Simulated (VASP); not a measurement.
# CaCd2Ga2: single point with PBE

The system is CaCd2Ga2.

```
CELL_PARAMETERS angstrom
2.30289 3.98868 -0.00018
-2.30289 3.98868 -0.00040
0.00036 -0.00054 6.98483
ATOMIC_POSITIONS crystal
Cd 0.33407 0.33344 0.65977
Cd 0.66740 0.66698 0.34137
Ca 0.00074 0.00021 0.00057
Ga 0.33407 0.33363 0.25294
Ga 0.66741 0.66679 0.74820
```

The cell was built by a generator and needn't be a form met in nature.

| Item | Value |
| --- | --- |
| Program | VASP 6.6.1 |
| Task | single point |
| Functional | PBE |
| Potentials or basis | VASP PAW PBE potentials, release 64 (Cd, Ca_sv, Ga_d) |
| Cutoff | 520 eV |
| k mesh | 5 × 5 × 3 |
| Occupations | fermi-dirac, width 0.1 eV |
| Spin | no spin polarisation |

| Quantity | Value |
| --- | --- |
| Pressure | 0.1 GPa |
| Largest force | 0.012 eV/Å |
| Band gap on the k mesh | none (metal or under the smearing width) |

Forces in eV/Å, atoms in the order of the input:
```
Cd   0.000  0.000  0.005
Cd   0.000  0.000 -0.005
Ca   0.000  0.000  0.000
Ga   0.000  0.000 -0.012
Ga   0.000  0.000  0.012
```

Levels at points of the mesh, in eV from the Fermi level:
| k point | band 26 | band 27 | band 28 | band 29 | band 30 | band 31 | band 32 | band 33 | band 34 | band 35 |
| --- | --- | --- | --- | --- | --- | --- | --- | --- | --- | --- |
| (0.00, 0.00, 0.00) | -5.76 | -3.27 | 0.35 | 0.35 | 1.32 | 2.62 | 2.62 | 2.63 | 2.63 | 2.72 |

Run time: 4.6 min on 1 thread of Intel(R) Xeon(R) Platinum 8488C (Sapphire Rapids), on a shared host, peak memory 0.36 GiB.
